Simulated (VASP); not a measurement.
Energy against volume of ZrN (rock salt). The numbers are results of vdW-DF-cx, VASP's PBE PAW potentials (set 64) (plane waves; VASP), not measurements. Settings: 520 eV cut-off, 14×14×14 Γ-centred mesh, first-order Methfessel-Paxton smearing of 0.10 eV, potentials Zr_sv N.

```json
[
 {"V (Å³/atom)": "11.176", "E (eV/atom)": "-8.49420"},
 {"V (Å³/atom)": "11.533", "E (eV/atom)": "-8.52499"},
 {"V (Å³/atom)": "11.890", "E (eV/atom)": "-8.53488"},
 {"V (Å³/atom)": "12.246", "E (eV/atom)": "-8.52696"}
]
```

Task: Fit these four points and predict the energy of the run at 12.603 Å³/atom.

Result: A cubic in V^(−2/3), the third-order Birch-Murnaghan form, passes through the four points with V0 = 11.90 Å³/atom and B0 = 265 GPa, and gives -8.5038 eV/atom there. The run gave -8.5038 eV/atom, -0.1 meV/atom from the fit; all five points give B0 = 265 GPa.

The compound is ZrN in the rock salt structure. It was relaxed first.
